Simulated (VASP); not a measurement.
Method: HSE06 screened hybrid, VASP's PBE PAW potentials (set 64) (plane waves; VASP).

A VASP calculation is set up with these files.

POSCAR:
```
SrTe
1
    0.0000000000     3.3957540859     3.3957540859
    3.3957540859     0.0000000000     3.3957540859
    3.3957540859     3.3957540859     0.0000000000
Sr Te
1 1
Direct
  0.0000000000   0.0000000000   0.0000000000
  0.5000000000   0.5000000000   0.5000000000
```

### INCAR
```
AEXX = 0.25
ALGO = Normal
EDIFF = 1E-6
ENCUT = 520
GGA = PE
HFSCREEN = 0.2
ISIF = 2
ISMEAR = 0
ISYM = 3
LASPH = .TRUE.
LCHARG = .FALSE.
LHFCALC = .TRUE.
LMAXMIX = 4
LREAL = .FALSE.
LWAVE = .FALSE.
NELM = 60
PREC = Accurate
PRECFOCK = Fast
SIGMA = 0.05
SYSTEM = SrTe
```

### KPOINTS
```
Automatic mesh
0
Gamma
6 6 6
0 0 0
```

POTCAR, in this order: Sr_sv Te (PBE.64 set). Program: vasp_std. Read from the step before: WAVECAR.

Output

**OSZICAR**
```
       N       E                     dE             d eps       ncg     rms          rms(c)
DAV:   1    -0.946674720691E+01   -0.94667E+01   -0.10331E+00   424   0.729E+00    0.984E+00
DAV:   2    -0.947329343450E+01   -0.65462E-02   -0.23354E-02   480   0.121E+00    0.621E+00
DAV:   3    -0.947229346827E+01    0.99997E-03   -0.16498E-03   532   0.327E-01    0.373E+00
DAV:   4    -0.947190230643E+01    0.39116E-03   -0.52303E-04   464   0.156E-01    0.223E+00
DAV:   5    -0.947180168053E+01    0.10063E-03   -0.21851E-04   568   0.886E-02    0.134E+00
DAV:   6    -0.947177793933E+01    0.23741E-04   -0.49142E-05   552   0.442E-02    0.794E-01
DAV:   7    -0.947177059025E+01    0.73491E-05   -0.12129E-05   556   0.239E-02    0.471E-01
DAV:   8    -0.947176932479E+01    0.12655E-05   -0.31018E-06   512   0.121E-02    0.278E-01
DAV:   9    -0.947176914272E+01    0.18207E-06   -0.86635E-07   336   0.720E-03
   1 F= -.94717691E+01 E0= -.94717691E+01  d E =-.351280E-19
```

File OUTCAR:
```
------------------------ aborting loop because EDIFF is reached ----------------------------------------
  FORCE on cell =-STRESS in cart. coord.  units (eV):
  Direction    XX          YY          ZZ          XY          YZ          ZX
  --------------------------------------------------------------------------------------
  Total       -0.6684070     -0.6684070     -0.6684070      0.0000000      0.0000000      0.0000000
  in kB      -13.6745443    -13.6745443    -13.6745443      0.0000000      0.0000000      0.0000000
  external PRESSURE =     -13.6745443 kB  Pullay stress =       0.0000000 kB
  volume of cell :       78.31
      direct lattice vectors                 reciprocal lattice vectors
     0.000000000  3.395754086  3.395754086    -0.147242700  0.147242700  0.147242700
     3.395754086  0.000000000  3.395754086     0.147242700 -0.147242700  0.147242700
     3.395754086  3.395754086  0.000000000     0.147242700  0.147242700 -0.147242700
 POSITION                                       TOTAL-FORCE (eV/Angst)
 -----------------------------------------------------------------------------------
      0.00000      0.00000      0.00000         0.000000      0.000000      0.000000
      3.39575      3.39575      3.39575        -0.000000     -0.000000     -0.000000
 -----------------------------------------------------------------------------------
    total drift:                               -0.000000     -0.000000     -0.000000
  FREE ENERGIE OF THE ION-ELECTRON SYSTEM (eV)
  ---------------------------------------------------
  free  energy   TOTEN  =        -9.4717691427 eV

  energy  without entropy=       -9.4717691427  energy(sigma->0) =       -9.47176914

  exchange ACFDT corr.  =         0.00000000  see jH, gK, PRB 81, 115126
```
(Selected blocks of OUTCAR.)

The compound is SrTe in the rock salt structure. This cell is one point of a volume scan, at 1.03 of the reference volume. The cell's shape comes from a PBE relaxation.
